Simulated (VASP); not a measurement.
Method: PBEsol GGA, VASP's PBE PAW potentials (set 64) (plane waves; VASP 6.6.1).

A VASP calculation is set up with these files.

**POSCAR**
```
CsPbI3
1
    6.2583250288     0.0000000000     0.0000000000
    0.0000000000     6.2583250288     0.0000000000
   -0.0000000000     0.0000000000     6.2583250288
Cs Pb I
1 1 3
Direct
  0.0000000000   0.0000000000   0.0000000000
  0.5000000000   0.5000000000   0.5000000000
  0.5000000000   0.0000000000   0.5000000000
  0.0000000000   0.5000000000   0.5000000000
  0.5000000000   0.5000000000   0.0000000000
```

**KPOINTS**
```
K-points
0
gamma
  3 3 3
```

INCAR:
```
# general
SYSTEM =CsPbI3
PREC   =Accurate
ENCUT  =400
LREAL  =.FALSE.
LASPH  =.TRUE.

# electronic loop
EDIFF  =1E-6
NELM   =100
ALGO   =Normal
LMAXMIX=4

# smearing
ISMEAR =0
SIGMA  =0.05

# functional
GGA    =PS

# ions
IBRION =2
NSW    =60
ISIF   =3
EDIFFG =-0.02

# output
LWAVE  =.FALSE.
LCHARG =.FALSE.
```

POTCAR, in this order: Cs_sv Pb_d I (PBE.64 set). Program: vasp_std.

Energy and stress use the plane-wave basis of the starting cell. The 3×3×3 mesh is coarse and misses the R point, where the band edges of the cubic form lie, so the energy and volume are those of this mesh, not converged values.

Q: Estimate the energy per atom (σ→0), volume per atom.

A: 
```json
{
 "energy per atom (σ→0)": "-3.043 eV/atom",
 "volume_per_atom": "47.87 Å³/atom"
}
```

File OSZICAR:
```
...
       N       E                     dE             d eps       ncg     rms          rms(c)
DAV:   1    -0.152260680886E+02   -0.10506E-01   -0.27047E-01   256   0.526E+00    0.521E-01
DAV:   2    -0.152178057245E+02    0.82624E-02   -0.16057E-02   236   0.134E+00    0.201E-01
DAV:   3    -0.152160414601E+02    0.17643E-02   -0.66789E-03   266   0.738E-01    0.833E-02
DAV:   4    -0.152160325129E+02    0.89473E-05   -0.10925E-04   214   0.657E-02    0.666E-02
DAV:   5    -0.152160284194E+02    0.40935E-05   -0.63663E-05   270   0.629E-02    0.178E-02
DAV:   6    -0.152160293821E+02   -0.96275E-06   -0.73305E-06   214   0.264E-02
   3 F= -.15216029E+02 E0= -.15216029E+02  d E =-.763674E-02
```

The compound is CsPbI3 in the cubic perovskite structure, the ideal cubic form; the compound distorts at low or room temperature. This run relaxes it. Symmetry was kept, so distortions that lower it aren't found. The start is the result of an earlier pass.
